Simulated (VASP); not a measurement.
# MoW (Pm-3m) in VASP: single point with PBE

Aim: the single point of MoW with PBE.

Everything below comes from runs of VASP 6.6.1. Logs are shortened: lines on timing, memory, paths and dates and some standing lists are left out, and cuts for length are marked.

## 1. The cell of the first run

Symmetry: Pm-3m, No. 221, cubic system. The conventional cell has a = 3.281 Å, b = 3.281 Å, c = 3.281 Å, α = 90.00°, β = 90.00°, γ = 90.00°. Mo (site symmetry m-3m) has 8 W at 2.84 Å and 6 Mo at 3.28 Å within 3.7 Å. W (site symmetry m-3m) has 8 Mo at 2.84 Å and 6 W at 3.28 Å within 3.7 Å.

## 2. Single point, PBE

Contents of INCAR:

```
PREC = Accurate ; ENCUT = 500
EDIFF = 1E-6 ; ISMEAR = 0
SIGMA = 0.1 ; LREAL = F
LASPH = T ; NELM = 120
ALGO = Normal ; ISIF = 2
LWAVE = F ; LCHARG = F
GGA = PE ; NBANDS = 21
GGA_COMPAT = F
```

Contents of KPOINTS:

```
Automatic mesh
0
Gamma
  6 6 6
```

Contents of POSCAR:

```
MoW
1.0
    3.2809570700      0.0000000000      0.0000000000
    0.0000000000      3.2809570700      0.0000000000
    0.0000000000      0.0000000000      3.2809570700
Mo W
1 1
Direct
    0.5000000000      0.5000000000      0.5000000000
    0.0000000000      0.0000000000      0.0000000000
```

Potentials or basis: VASP PAW PBE potentials, release 64 (Mo_sv, W_sv).

Launch:

```bash
$ cat potpaw_PBE.64/Mo_sv/POTCAR potpaw_PBE.64/W_sv/POTCAR > POTCAR
$ mpirun -np 1 vasp_std > vasp.out
```

OUTCAR:

```text
PREC = Accurate
   ENCUT = 500
   EDIFF = 1E-6
   ISMEAR = 0
   LREAL = F
   LASPH = T
   NELM = 120
   ISIF = 2
   GGA = PE

 ion  position               nearest neighbor table
   1  0.500  0.500  0.500-   2 2.84   2 2.84   2 2.84   2 2.84   2 2.84   2 2.84   2 2.84   2 2.84

   2  0.000  0.000  0.000-   1 2.84   1 2.84   1 2.84   1 2.84   1 2.84   1 2.84   1 2.84   1 2.84

  LATTYP: Found a simple cubic cell.
 ALAT       =     3.2809570700

  Lattice vectors:

 A1 = (   3.2809570700,   0.0000000000,   0.0000000000)
 A2 = (   0.0000000000,   3.2809570700,   0.0000000000)
 A3 = (   0.0000000000,   0.0000000000,   3.2809570700)

Analysis of symmetry for initial positions (statically):
=====================================================================
 Subroutine PRICEL returns:
 Original cell was already a primitive cell.

 Routine SETGRP: Setting up the symmetry group for a
 simple cubic supercell.

 Subroutine GETGRP returns: Found 48 space group operations
 (whereof 48 operations were pure point group operations)
 out of a pool of 48 trial point group operations.

The static configuration has the point symmetry O_h .

Analysis of symmetry for dynamics (positions and initial velocities):
=====================================================================
 Subroutine PRICEL returns:
 Original cell was already a primitive cell.

 Routine SETGRP: Setting up the symmetry group for a
 simple cubic supercell.

 Subroutine GETGRP returns: Found 48 space group operations
 (whereof 48 operations were pure point group operations)
 out of a pool of 48 trial point group operations.

The dynamic configuration has the point symmetry O_h .

 Subroutine INISYM returns: Found 48 space group operations
 (whereof 48 operations are pure point group operations),
 and found     1 'primitive' translations

----------------------------------------------------------------------------------------

                                     Primitive cell

  volume of cell :      35.3185

  direct lattice vectors                    reciprocal lattice vectors
[... 66 lines left out ...]
   total plane-waves  NPLWV =  13824
   dimension x,y,z NGX =    24 NGY =   24 NGZ =   24
   dimension x,y,z NGXF=    48 NGYF=   48 NGZF=   48
   ions per type =               1   1
   NGX,Y,Z   is equivalent  to a cutoff of  12.16, 12.16, 12.16 a.u.
   NGXF,Y,Z  is equivalent  to a cutoff of  24.32, 24.32, 24.32 a.u.
 SYSTEM =  unknown system
   PREC   = accura    normal or accurate (medium, high low for compatibility)
   ISTART =      0    job   : 0-new  1-cont  2-samecut
   ICHARG =      2    charge: 1-file 2-atom 10-const
   ISPIN  =      1    spin polarized calculation?
   LNONCOLLINEAR =      F non collinear calculations
   LSORBIT =      F    spin-orbit coupling
   LASPH  =      T    aspherical Exc in radial PAW
   ENCUT  =  500.0 eV  36.75 Ry    6.06 a.u.   5.98  5.98  5.98*2*pi/ulx,y,z
   NELM   =    120;   NELMIN=  2; NELMDL= -5     # of ELM steps
   EDIFF  = 0.1E-05   stopping-criterion for ELM
   LREAL  =      F    real-space projection
[... 7 lines left out ...]
   TEBEG  =    0.0;   TEEND  =   0.0 temperature during run
   PSTRESS=    0.0 pullay stress
   NELECT =      28.0000    total number of electrons
   NUPDOWN=      -1.0000    fix difference up-down
   EMIN   =  10.00;   EMAX   =-10.00  energy-range for DOS
   EFERMI =   0.00;   METHOD = LEGACY
   ISMEAR =     0;   SIGMA  =   0.10  broadening in eV -4-tet -1-fermi 0-gaus
   EFERMI_NEDOS =   21; number of points for ismear=-14 and -15
   IALGO  =     38    algorithm
   IMIX   =      4    mixing-type and parameters
     AMIX     =   0.40;   BMIX     =  1.00
     AMIX_MAG =   1.60;   BMIX_MAG =  1.00
  volume/ion in A,a.u.               =      17.66       119.17
  Fermi-wavevector in a.u.,A,eV,Ry     =   1.515166  2.863249 31.235287  2.295729
  Thomas-Fermi vector in A             =   2.624726
   LORBIT       =      0    0 simple, 1 ext, 2 COOP (PROOUT), +10 PAW based schemes
   GGA     = PE    functional components
   LHFCALC =     F    Hartree Fock is set to
   AEXX    =    0.0000 exact exchange contribution
   IVDW    =     0    specifies the selected vdW correction
   LEPSILON=     F    determine dielectric tensor
   LRPA    =     F    only Hartree local field effects (RPA)
 non-spin polarized calculation
 Gauss-broadening in eV      SIGMA  =   0.10
  energy-cutoff  :      500.00
  volume of cell :       35.32
 maximum number of plane-waves:       922
 NGX is ok and might be reduce to    24
   NGX = 11   NGY = 11   NGZ = 11

 number of electron      28.0000004 magnetization

 Free energy of the ion-electron system (eV)
  ---------------------------------------------------
  ext. energy  EPLUGINS =         0.00000000
  ---------------------------------------------------
  free energy    TOTEN  =       -23.67872241 eV

  energy without entropy =      -23.67335169  energy(sigma->0) =      -23.67603705

 E-fermi :  10.2594     XC(G=0): -12.8809

 val. band max:       10.2173391424   @ k =   0.1667   0.1667   0.0000
 cond. band min:      10.5188242126   @ k =   0.5000   0.1667   0.0000
 fundamental gap:      0.3014850702
 Fermi energy:        10.2593704117

 k-point     1 :       0.0000    0.0000    0.0000
  band No.  band energies     occupation
      1     -64.0249      2.00000
      2     -50.7643      2.00000
      3     -28.1211      2.00000
      4     -28.1211      2.00000
      5     -28.1211      2.00000
      6     -24.7110      2.00000
[... 469 lines left out ...]
     20      18.5694      0.00000
     21      20.3441      0.00000

------------------------ aborting loop because EDIFF is reached ----------------------------------------

  FORCE on cell =-STRESS in cart. coord.  units (eV):
  Direction    XX          YY          ZZ          XY          YZ          ZX
  --------------------------------------------------------------------------------------
  -------------------------------------------------------------------------------------
  Total       -5.0452798     -5.0452798     -5.0452798     -0.0000000     -0.0000000      0.0000000
  in kB     -228.8728063   -228.8728063   -228.8728063     -0.0000000     -0.0000000      0.0000000
  external PRESSURE =    -228.8728063 kB  Pullay stress =       0.0000000 kB

 VOLUME and BASIS-vectors are now :
 -----------------------------------------------------------------------------
  energy-cutoff  :      500.00
  volume of cell :       35.32
      direct lattice vectors                 reciprocal lattice vectors
     3.280957070  0.000000000  0.000000000     0.304789114  0.000000000  0.000000000
     0.000000000  3.280957070  0.000000000     0.000000000  0.304789114  0.000000000
     0.000000000  0.000000000  3.280957070     0.000000000  0.000000000  0.304789114

 POSITION                                       TOTAL-FORCE (eV/Angst)
 -----------------------------------------------------------------------------------
      1.64048      1.64048      1.64048         0.000000      0.000000      0.000000
      0.00000      0.00000      0.00000         0.000000      0.000000      0.000000
 -----------------------------------------------------------------------------------
    total drift:                                0.000000      0.000000     -0.000000

  FREE ENERGIE OF THE ION-ELECTRON SYSTEM (eV)
  ---------------------------------------------------
  free  energy   TOTEN  =       -23.6787224055 eV

  energy  without entropy=      -23.6733516890  energy(sigma->0) =      -23.67603705
```

OSZICAR:

```text
N       E                     dE             d eps       ncg     rms          rms(c)
DAV:   1     0.274081535600E+03    0.27408E+03   -0.15950E+04   840   0.143E+03
DAV:   2    -0.164926745386E+02   -0.29057E+03   -0.28195E+03   955   0.438E+02
DAV:   3    -0.250871439319E+02   -0.85945E+01   -0.84434E+01   960   0.733E+01
DAV:   4    -0.251547533834E+02   -0.67609E-01   -0.67597E-01   910   0.704E+00
DAV:   5    -0.251553913288E+02   -0.63795E-03   -0.63794E-03   986   0.692E-01    0.201E+01
DAV:   6    -0.239061737158E+02    0.12492E+01   -0.20703E+00   903   0.127E+01    0.602E+00
DAV:   7    -0.237009814423E+02    0.20519E+00   -0.69305E-01   923   0.634E+00    0.147E+00
DAV:   8    -0.236885020104E+02    0.12479E-01   -0.13767E-01   840   0.188E+00    0.127E+00
DAV:   9    -0.236786449013E+02    0.98571E-02   -0.27371E-02   865   0.108E+00    0.243E-01
DAV:  10    -0.236787173117E+02   -0.72410E-04   -0.54299E-04   930   0.215E-01    0.800E-02
DAV:  11    -0.236787251609E+02   -0.78492E-05   -0.23089E-05   890   0.401E-02    0.112E-02
DAV:  12    -0.236787226137E+02    0.25472E-05   -0.35052E-06   875   0.180E-02    0.438E-03
DAV:  13    -0.236787224055E+02    0.20821E-06   -0.86598E-08   450   0.310E-03
   1 F= -.23678722E+02 E0= -.23676037E+02  d E =-.537072E-02
```

stdout:

```text
POSCAR found type information on POSCAR MoW
 POSCAR found :  2 types and       2 ions
 scaLAPACK will be used
 LDA part: xc-table for (Slater+PW92), standard interpolation
 POSCAR, INCAR and KPOINTS ok, starting setup
 FFT: planning ... GRIDC
 FFT: planning ... GRID_SOFT
 FFT: planning ... GRID
 WAVECAR not read
 entering main loop
```

It took 9.9 s on 1 thread of Intel Xeon 8481C, shared host; peak memory 0.14 GiB.

What came out:

```
Free energy            : -23.6787 eV
Pressure               : -22.9 GPa
Band gap on the k mesh : zero (bands 14 and 15 overlap by 1.16 eV)
```

Caveat: the cell stands under tension; spin-orbit coupling is left out, which moves the levels of the heavy elements.

The gap in the log of VASP goes by the Fermi energy; the results here count the filled bands.